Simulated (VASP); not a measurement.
```xyz
3
Lattice="1.5014 -2.6005 0.0000 1.5014 2.6005 0.0000 0.0000 0.0000 3.2891" Properties=species:S:1:pos:R:3 pbc="T T T"
Al     1.5014     2.6005     0.0000
B      1.5014     0.8668     1.6445
B      1.5014    -0.8668     1.6445
```

These are rev-vdW-DF2, VASP's PBE PAW potentials (set 64) (plane waves; VASP 6.6.1) values and carry that method's errors. Numerical set-up: 520 eV cut-off, Gaussian smearing of 0.050 eV, potentials Al B.

Problem. Give the energies of bands 2 to 7 at the high-symmetry points, in eV from the Fermi level.

Solution. 
```
band      Γ       M      K       A      L      H
----  -----  ------  -----  ------  -----  -----
2     -5.33  -11.11  -9.96  -11.38  -9.62  -8.41
3     -1.66   -4.69  -9.34   -1.04  -6.95  -8.13
4     -1.66   -1.54   0.15   -1.04  -5.15  -5.25
5     -0.83    0.91   0.15    4.51  -4.02  -5.25
6      3.38    1.37   4.06    4.51   3.70  -1.72
7      3.38    3.14   4.06    6.41   4.72   8.86
```

It has no gap at this level: it comes out as a metal or semimetal.

The compound is AlB2 in the AlB2 type structure. It was relaxed first. The electron count is odd and the run is not spin-polarised, which forces a metal.
